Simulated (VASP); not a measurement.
Given:

```xyz
5
Lattice="3.8201 0.0000 0.0000 0.0000 3.8201 0.0000 0.0000 0.0000 3.8199" Properties=species:S:1:pos:R:3 pbc="T T T"
Ba     0.0000     0.0000     3.7924
Ti     1.9100     1.9100     1.8843
O      1.9100     1.9100     3.7913
O      0.0000     1.9100     1.8821
O      1.9100     0.0000     1.8821
```

Computed with PBEsol GGA, VASP's PBE PAW potentials (set 64) (plane waves; VASP). Numerical set-up: 620 eV cut-off, 6×6×6 Γ-centred mesh, Gaussian smearing of 0.050 eV, potentials Ba_sv Ti_sv O.

Energy and stress use the plane-wave basis of the starting cell.

Problem. The ions, cell shape and volume at an external pressure of 45.0 GPa are relaxed. Which structure does the run end with?

Solution. 
```xyz
5
Lattice="3.7623 0.0000 0.0000 0.0000 3.7623 0.0000 0.0000 0.0000 3.7623" Properties=species:S:1:pos:R:3 pbc="T T T"
Ba     0.0000     0.0000     3.7353
Ti     1.8812     1.8812     1.8554
O      1.8812     1.8812     3.7347
O      0.0000     1.8812     1.8536
O      1.8812     0.0000     1.8536
```
Space group Pm-3m (221), at a tolerance of 0.03 Å.

Problem. How do energy and volume change from the first to the last step?

Solution. The energy (σ→0) changes by +115.2 meV/atom and the volume by -4.5 %, in 7 ionic steps.

```
step  E(σ→0) (eV)  max force (eV/Å)  pressure (GPa)  volume (Å³)
----  -----------  ----------------  --------------  -----------
1        -41.3545             0.018           29.78        55.74
2        -38.3942             0.019           95.24        47.63
3        -40.8052             0.023           44.31        53.35
4        -40.7803             0.023           44.92        53.26
5        -40.7665             0.023           45.25        53.21
6        -40.7976             0.004           44.50        53.32
7        -40.7784             0.013           44.96        53.26
```

The compound is perovskite BaTiO3, run in the tetragonal space group P4mm, though under this pressure the cell is cubic within the tolerance. This run relaxes it under an external pressure of 45 GPa. Symmetry was kept, so distortions that lower it aren't found.
